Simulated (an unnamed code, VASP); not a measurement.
# SnS2: VASP beside the unnamed code

One calculation is typed for both programs; each brings its own data sets. How far apart do they land? Of the first pair: The structure shown is the end of the unnamed-code relaxation below.

Program: the unnamed code. Level of theory: plane waves, with VASP 6.6.1 beside it; PBE with D3(BJ). Results are calculated unless marked as measured.

## Step 1: Starting point

The cell holds 12 atoms: 4 Sn and 8 S. Its edges and angles: a = 3.668 Å, b = 3.668 Å, c = 65.080 Å, α = 90.0°, β = 90.0°, γ = 120.0°. Vacuum lies along c.

## Step 2: unnamed code: relaxation, PBE with D3(BJ)

The unnamed code runs on its PAW soft_1 files.

This run makes the geometry at which the two programs are then compared.

File input.yaml:

```yaml
crystal:
  lattice:
    - [3.6682245912, 0.0, 0.0]
    - [-1.8341122956, 3.1767756828, 0.0]
    - [0.0, 0.0, 65.07994304]
  atoms:
    - { symbol: Sn, position: [0.0, 0.0, 0.1475346707] }
    - { symbol: S, position: [0.3333333333, 0.6666666667, 0.1702724349] }
    - { symbol: S, position: [0.6666666667, 0.3333333333, 0.1247593458] }
    - { symbol: Sn, position: [0.0, 0.0, 0.2368495553] }
    - { symbol: S, position: [0.3333333333, 0.6666666667, 0.2595729639] }
    - { symbol: S, position: [0.6666666667, 0.3333333333, 0.2141252801] }
    - { symbol: Sn, position: [0.0, 0.0, 0.3261503228] }
    - { symbol: S, position: [0.3333333333, 0.6666666667, 0.348874598] }
    - { symbol: S, position: [0.6666666667, 0.3333333333, 0.3034269142] }
    - { symbol: Sn, position: [0.0, 0.0, 0.4154652074] }
    - { symbol: S, position: [0.3333333333, 0.6666666667, 0.4382405324] }
    - { symbol: S, position: [0.6666666667, 0.3333333333, 0.3927274433] }
  periodic: [true, true, false]
kpoints:
  mp_grid: { grid: [9, 9, 1] }
hamiltonian:
  xc: pbe
  dispersion: d3bj
  pseudopotentials: { kind: paw, paw: { folder: soft_1 } }
scf:
  occupations: { method: fixed }
output:
  forces: true
  stress: true
  eigenvalues: true
relax:
  adjacent_minimum: "off"
  f_tol: 0.001
  max_steps: 60
  cell: { stress_2d_tol: 0.002 }
```

Started as:

```console
$ dft run input.yaml --threads 8 --pin off --max-ram 20480MiB --backend cpu --events-out ev --progress --plain --runs-dir out
```

Numbers of over 12 decimals in the logs are rounded to 6 here.

The program printed:

```text
Engine: dft, aarch64-unknown-linux-gnu
Pseudopotentials: kind: paw
Pseudopotential: Sn, paw, valence charge 14, recommended cutoff 420 eV (normal), soft_1/Sn.paw
Pseudopotential: S, paw, valence charge 6, recommended cutoff 420 eV (normal), soft_1/S.paw
Functional definition: PBE
  parameter kappa = 0.804
  parameter beta = 0.066725
  exchange = pbe_x(kappa = kappa, mu = beta*pi^2/3)
  correlation = pbe_c(beta = beta)
Crystal: 12 atoms, lattice volume = 758.385 Å³
Basis set: ecut = 420 eV, 14749 PW (Γ), exchange–correlation on 50×50×900 points (8 copies of the dense FFT grid, shifted against one another)
Bands: 64, of which v1, the nominal top of the filled ones, is band 52 counted from 1 (51 counted from 0)
Symmetry: 12 space group operations
Space group: P-3m1 (ITA 164), of the structure as read, at distance tolerance 9.1e-5 Å
k-points: 12 of 81
Non-local potential: Sn, projectors of the file, l = 0: 2, l = 1: 2, l = 2: 2, l = 3: 1
Non-local potential: S, projectors of the file, l = 0: 2, l = 1: 2, l = 2: 1
PAW form: soft (Blöchl's): semilocal exchange-correlation on the pseudo side does not see the compensation charge
PAW one-centre angular grid: Sn, 590 points (default); XC on 64 Gauss nodes
PAW one-centre angular grid: S, 110 points (default); XC on 64 Gauss nodes
Initial density: superposition of atomic densities (neutral atoms: chi_scale 0, normalization atom)
Initial wavefunctions: pseudopotential atomic-orbital guess
Functional: x = pbe(κ = 0.804, μ = 0.219515), c = pbe(β = 0.066725)
SCF iter   1: F=—  HF=-31323.691324 eV  |F-HF|=—  |Δ(HF+E_count)|=         —  Δρ=2.42e-2  dr2=7.08e0  ethr=3.10e-3  ⟨swp⟩=7.8  Hψ=3809  notcnv=0  defer=108
preconditioner: auto → Resta (q_TF=auto, 1.959 Å⁻¹)  ε∞=1.8  [insulator: Δε(μ)=1.923 eV  Ē_g=15.257 eV  n_scr=40 (ndim 8)  ℏωp=13.8 eV  f_vac=0.632  ε∞_Penn≈1.8  vacuum switching on, ρ_ref=1.7e-2 e/Å³]
SCF iter   2: F=—  HF=-31321.732157 eV  |F-HF|=—  |Δ(HF+E_count)|=    1.96e0  Δρ=1.01e-2  dr2=6.34e-1  ethr=3.10e-3  ⟨swp⟩=4.5  Hψ=1951  notcnv=0  defer=110
SCF iter   3: F=—  HF=-31321.651678 eV  |F-HF|=—  |Δ(HF+E_count)|=   8.05e-2  Δρ=4.90e-3  dr2=1.17e-1  ethr=6.10e-4  ⟨swp⟩=3.4  Hψ=1189  notcnv=0  defer=118
SCF iter   4: F=—  HF=-31321.664793 eV  |F-HF|=—  |Δ(HF+E_count)|=   1.31e-2  Δρ=1.12e-3  dr2=3.75e-2  ethr=1.13e-4  ⟨swp⟩=3.6  Hψ=1578  notcnv=0  defer=120
SCF iter   5: F=—  HF=-31321.670082 eV  |F-HF|=—  |Δ(HF+E_count)|=   5.29e-3  Δρ=1.06e-3  dr2=7.83e-2  ethr=3.61e-5  ⟨swp⟩=4.7  Hψ=1226  notcnv=0  defer=120
SCF iter   6: F=—  HF=-31321.662001 eV  |F-HF|=—  |Δ(HF+E_count)|=   8.08e-3  Δρ=2.11e-4  dr2=7.23e-4  ethr=3.61e-5  ⟨swp⟩=3.6  Hψ=1105  notcnv=0  defer=120
SCF iter   7: F=—  HF=-31321.662328 eV  |F-HF|=—  |Δ(HF+E_count)|=   3.28e-4  Δρ=1.48e-4  dr2=1.20e-3  ethr=6.95e-7  ⟨swp⟩=3.6  Hψ=1653  notcnv=0  defer=120
SCF iter   8: F=—  HF=-31321.662212 eV  |F-HF|=—  |Δ(HF+E_count)|=   1.16e-4  Δρ=5.79e-5  dr2=5.55e-5  ethr=6.95e-7  ⟨swp⟩=2.6  Hψ=990  notcnv=0  defer=119
SCF iter   9: F=—  HF=-31321.662297 eV  |F-HF|=—  |Δ(HF+E_count)|=   8.52e-5  Δρ=2.41e-5  dr2=6.42e-6  ethr=5.34e-8  ⟨swp⟩=3.1  Hψ=1560  notcnv=0  defer=116
SCF iter  10: F=—  HF=-31321.662298 eV  |F-HF|=—  |Δ(HF+E_count)|=   1.20e-6  Δρ=1.02e-5  dr2=1.80e-6  ethr=6.17e-9  ⟨swp⟩=3.2  Hψ=1488  notcnv=0  defer=116
[...]
SCF 1 converged in 12 iterations: F = -31321.662298 eV  dr2 = 9.01e-9
  greatest PAW one-centre occupation: 0.993 electrons in one spin orbital (limit 2), on the Sn atom at site 9 (counted from 0), in its partial waves of l = 2
relax step   1: F+E_penalty+E_count = -31321.66229826 eV  Δ(F+E_penalty+E_count) = +0.000e0 eV  max|allowed force component| = 3.684e-4 eV/Å  Δτ_max = 0.0000 Å  P = +0.005 N/m  Ω = 758.385 Å³  fix = [c, alpha, beta]  reactions: c +0.000 N/m  (12 SCF iters, dr2 threshold 1.00e-7 eV, accepted)
Crystal: 12 atoms, lattice volume = 758.413 Å³
Initial density: handed on by an earlier stage of this run
Initial wavefunctions: those handed on with the density
[...]
preconditioner: auto → Resta (q_TF=auto, 1.959 Å⁻¹)  ε∞=1.8  [insulator: Δε(μ)=1.401 eV  Ē_g=15.512 eV  n_scr=40 (ndim 8)  ℏωp=13.8 eV  f_vac=0.634  ε∞_Penn≈1.8  vacuum switching on, ρ_ref=1.7e-2 e/Å³]
[...]
SCF iter   5: F=—  HF=-31321.662298 eV  |F-HF|=—  |Δ(HF+E_count)|=  9.02e-10  Δρ=5.81e-7  dr2=8.12e-9  ethr=1.34e-11  ⟨swp⟩=1.8  Hψ=828  notcnv=0  defer=120
SCF iter   6: F=—  HF=-31321.662298 eV  |F-HF|=—  |Δ(HF+E_count)|=  4.15e-10  Δρ=4.98e-7  dr2=6.18e-9  ethr=7.81e-12  ⟨swp⟩=1.7  Hψ=735  notcnv=0  defer=120
SCF iter   7: F=—  HF=-31321.662298 eV  |F-HF|=—  |Δ(HF+E_count)|=  5.38e-10  Δρ=4.57e-7  dr2=5.18e-9  ethr=5.94e-12  ⟨swp⟩=1.8  Hψ=740  notcnv=0  defer=120
SCF iter   8: F=—  HF=-31321.662298 eV  |F-HF|=—  |Δ(HF+E_count)|=  3.27e-11  Δρ=4.28e-7  dr2=4.57e-9  ethr=4.98e-12  ⟨swp⟩=1.4  Hψ=772  notcnv=0  defer=120
SCF iter   9: F=—  HF=-31321.662298 eV  |F-HF|=—  |Δ(HF+E_count)|=   1.07e-9  Δρ=1.58e-7  dr2=4.62e-10  ethr=4.39e-12  ⟨swp⟩=2.7  Hψ=1076  notcnv=0  defer=120
SCF iter  10: F=—  HF=-31321.662298 eV  |F-HF|=—  |Δ(HF+E_count)|=  3.64e-12  Δρ=4.95e-8  dr2=1.38e-11  ethr=4.44e-13 (applied; sched 1.00e-12)  ⟨swp⟩=3.5  Hψ=1535  notcnv=0  defer=120
SCF iter  11: F=—  HF=-31321.662298 eV  |F-HF|=—  |Δ(HF+E_count)|=  8.73e-11  Δρ=1.97e-8  dr2=2.06e-12  ethr=1.33e-14 (applied; sched 1.00e-12)  ⟨swp⟩=2.9  Hψ=1437  notcnv=0  defer=120
SCF iter  12: F=—  HF=-31321.662298 eV  |F-HF|=—  |Δ(HF+E_count)|=  1.42e-10  Δρ=1.28e-8  dr2=7.93e-13  ethr=1.98e-15 (applied; sched 1.00e-12)  ⟨swp⟩=3.3  Hψ=1563  notcnv=0  defer=120
SCF iter  13: F=—  HF=-31321.662298 eV  |F-HF|=—  |Δ(HF+E_count)|=  7.64e-11  Δρ=3.70e-9  dr2=1.59e-13  ethr=7.63e-16 (applied; sched 1.00e-12)  ⟨swp⟩=2.5  Hψ=1317  notcnv=0  defer=120
SCF iter  14: F=-31321.662298 eV  HF=-31321.662298 eV  |F-HF|=1.71e-10  |Δ(HF+E_count)|=  9.46e-11  Δρ=1.35e-9  dr2=3.70e-14  ethr=1.00e-12  ⟨swp⟩=31.5  Hψ=7269  notcnv=0
SCF 4 converged in 14 iterations: F = -31321.662298 eV  dr2 = 3.70e-14
relax step   4: F+E_penalty+E_count = -31321.66229787 eV  Δ(F+E_penalty+E_count) = -1.346e-10 eV  max|allowed force component| = 6.451e-5 eV/Å  Δτ_max = 0.0000 Å  P = +0.000 N/m  Ω = 758.400 Å³  fix = [c, alpha, beta]  reactions: c +0.000 N/m  stress off target by 6.89e-5 N/m on what of the cell is left free  SCF on the basis re-selected at this cell (its energy is not comparable with the rows above)  (14 SCF iters)
basis re-selected at this cell: Δ(F+E_penalty+E_count) = -1.346e-10 eV, ΔP = +0.000 N/m vs the last step (what re-selecting the basis moved, of the pressure what is left beyond the Pulay correction that the steps carried, after the strain that the cell walked since its last selection, with what the two solves' SCF thresholds leave and, on support functions, any second-order correction that the steps lacked; it is no  [...]
SCF converged after 14 iterations
Free energy (F): -31321.662298 eV
Harris-Foulkes:  -31321.662298 eV  (|F-HF|=1.71e-10)
Internal energy: -31321.662298 eV  (E = F + TS)
E sigma→0 (E₀):  -31321.662298 eV
Fermi energy:    -6.622127 eV
--- Per-component energies (eV) ---
  E_band       = -1838.518884
  E_kinetic    = 1516.136500
  E_local      = -733953.323304  (includes V_loc(G=0)·N_el)
  E_nonlocal   = 857.683011
  E_hartree    = 366051.739924
  E_xc         = -1209.511263
  E_vxc        = -976.626920  (∫ρ·V_xc dr)
  E_paw        = -22356.407755  (= ΣΔE_a)
  E_vpaw       = -1385.869244  (= ΣTr[D̂ρ^β])
  E_aug_tail   = 0.001178  (compensation charges beyond the density's cutoff)
  E_ewald      = 357775.650661
  E_disp       = -3.631250  (pairwise vdW)
  E_smearing   = -0.000000  (= −TS)
  E_closure    = 0.000000  (closes the sum)
  Σ components = -31321.662298   (vs F -31321.662298, Δ=0.00e0)
--- Forces (eV/Å), atoms counted from 1 ---
  atom   1  Sn    -0.00000000     0.00000000    -0.00002567
  atom   2  S      0.00000000     0.00000000    -0.00000585
  atom   3  S     -0.00000000    -0.00000000     0.00002310
  atom   4  Sn     0.00000000     0.00000000    -0.00001536
  atom   5  S      0.00000000     0.00000000     0.00006451
  atom   6  S     -0.00000000    -0.00000000    -0.00001082
  atom   7  Sn    -0.00000000    -0.00000000     0.00001536
  atom   8  S      0.00000000     0.00000000     0.00001082
  atom   9  S     -0.00000000    -0.00000000    -0.00006451
  atom  10  Sn     0.00000000    -0.00000000     0.00002567
  atom  11  S      0.00000000     0.00000000    -0.00002310
  atom  12  S     -0.00000000    -0.00000000     0.00000585
  max |Σ_I F_I| component: 7.35e-17 eV/Å
--- 2D stress c σ (N/m, compression-positive) ---
        0.000069      -0.000000      -0.000000
       -0.000000       0.000069       0.000000
       -0.000000       0.000000       0.000000
  P = ½ c Tr σ = 0.0001 N/m
--- Band table (eV; the first three rows and the last of 12) ---
  k-point 0: bands = [... 48 lower, -6.8706, -6.8466, -6.8466, -6.7575, -4.6902, -4.3629, -3.9734, -3.6790, ... 8 higher]
  k-point 1: bands = [... 48 lower, -6.8429, -6.7780, -6.7428, -6.6708, -4.0653, -3.9399, -3.7911, -3.6773, ... 8 higher]
  k-point 2: bands = [... 48 lower, -6.8939, -6.8003, -6.7413, -6.7252, -4.3147, -4.1470, -3.9541, -3.8106, ... 8 higher]
  k-point 11: bands = [... 48 lower, -7.2668, -7.2668, -6.9927, -6.9927, -4.6034, -4.3265, -3.9839, -3.7054, ... 8 higher]
--- Relaxed structure (3 steps of the walk, 2 accepted, 1 SCFs on fresh bases) ---
  F+E_penalty+E_count = -31321.66229787 eV   max|allowed force component| = 6.451e-5 eV/Å   (the final SCF, on the basis selected at the relaxed cell)
  cell:  # Å, volume = 758.4003 Å³
    - [3.668262, 0.0, 0]
    - [-1.834131, 3.176808, 0]
    - [0, 0, 65.07994304]
  atoms:
    - { symbol: Sn, position: [0, 0, 0.147534] }
    - { symbol: S, position: [0.333333, 0.666667, 0.170271] }
    - { symbol: S, position: [0.666667, 0.333333, 0.124758] }
    - { symbol: Sn, position: [0, 0, 0.236849] }
    - { symbol: S, position: [0.333333, 0.666667, 0.259572] }
    - { symbol: S, position: [0.666667, 0.333333, 0.214125] }
    - { symbol: Sn, position: [0, 0, 0.326151] }
    - { symbol: S, position: [0.333333, 0.666667, 0.348875] }
    - { symbol: S, position: [0.666667, 0.333333, 0.303428] }
    - { symbol: Sn, position: [0, 0, 0.415466] }
    - { symbol: S, position: [0.333333, 0.666667, 0.438242] }
    - { symbol: S, position: [0.666667, 0.333333, 0.392728] }
```

Elapsed: 35 s, on 8 threads of Arm Neoverse V1, shared host; peak memory 2.4 GiB.

[end of part 1 of 3]

[Lines on the potential files, build, host, timing and source positions are cut from VASP's logs without a mark.]

[Logs are printed without paths, hosts, clocks, repeated set-up lines and the standing remarks that a program may print on its own settings, such as how far it seeks lower states.]

[Hosts, paths, dates, database ids (printed as entryN), source tags and the programs' standing remarks are cut or masked in the printed files.]

[VASP runs that did not converge can be left out without a line of their own.]
